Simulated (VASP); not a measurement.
The system is CdHgBr3.

```
Cd Hg Br
1.0
     4.99505    0.00000    0.00000
     0.00000    4.99505    0.00000
     0.00000    0.00000    4.99505
Cd Hg Br
1 1 3
Direct
  0.50000 0.50000 0.50000
  0.00000 0.00000 0.00000
  0.50000 0.00000 0.00000
  0.00000 0.00000 0.50000
  0.00000 0.50000 0.00000
```

The cell was built by a generator and needn't be a form met in nature.

The cell isn't the ideal one: species swapped into the PrAlO3 type (Pm-3m, No. 221).

```yaml
Program: VASP 6.6.1
Task: relaxation of cell and atoms
Functional: PBE
Potentials_or_basis: VASP PAW PBE potentials, release 64 (Cd, Hg, Br)
Cutoff: 600 eV
k_mesh: 4 × 4 × 4
Occupations: gaussian, width 0.1 eV
Spin: no spin polarisation
```

At the start: pressure 16.9 GPa; volume 24.93 Å³/atom.

Question: How do energy, volume and symmetry change on relaxing?

Answer: Over 4 steps the energy falls by 353.4 meV/atom and the volume is 34.20 Å³/atom (+37.2 %); space group Pm-3m (No. 221, to 0.05 Å).

Step by step:
| step | energy change (eV) | largest force (eV/Å) | pressure (GPa) | volume (Å³) |
| --- | --- | --- | --- | --- |
| 1 | 0.0000 | 0.0000 | 16.93 | 124.63 |
| 2 | -1.7434 | 0.0000 | -0.96 | 178.44 |
| 3 | -1.7656 | 0.0000 | 0.27 | 169.08 |
| 4 | -1.7670 | 0.0000 | -0.02 | 171.00 |

Final structure:
```cif
data_structure
_symmetry_space_group_name_H-M 'P 1'
_symmetry_Int_Tables_number 1
_cell_length_a 5.5505
_cell_length_b 5.5505
_cell_length_c 5.5505
_cell_angle_alpha 90.000
_cell_angle_beta 90.000
_cell_angle_gamma 90.000
_cell_volume 171.00
loop_
_atom_site_label
_atom_site_type_symbol
_atom_site_fract_x
_atom_site_fract_y
_atom_site_fract_z
_atom_site_occupancy
Cd1 Cd 0.50000 0.50000 0.50000 1
Hg1 Hg 0.00000 0.00000 0.00000 1
Br1 Br 0.50000 0.00000 0.00000 1
Br2 Br 0.00000 0.00000 0.50000 1
Br3 Br 0.00000 0.50000 0.00000 1
```

Caveat: the volume moved by over 15 % at a fixed basis, so the end points are rough; an odd number of electrons without spin polarisation forces a metal; a magnetic or distorted state may lie lower.

Cost: the PBE cell relaxation behind this (5 atoms in its input) needed 3.2 min (wall time) on one MPI rank of Intel Xeon Platinum 8488C (Sapphire Rapids). Command: `mpirun -np 1 vasp_std > vasp.out`. The host was shared with other jobs.
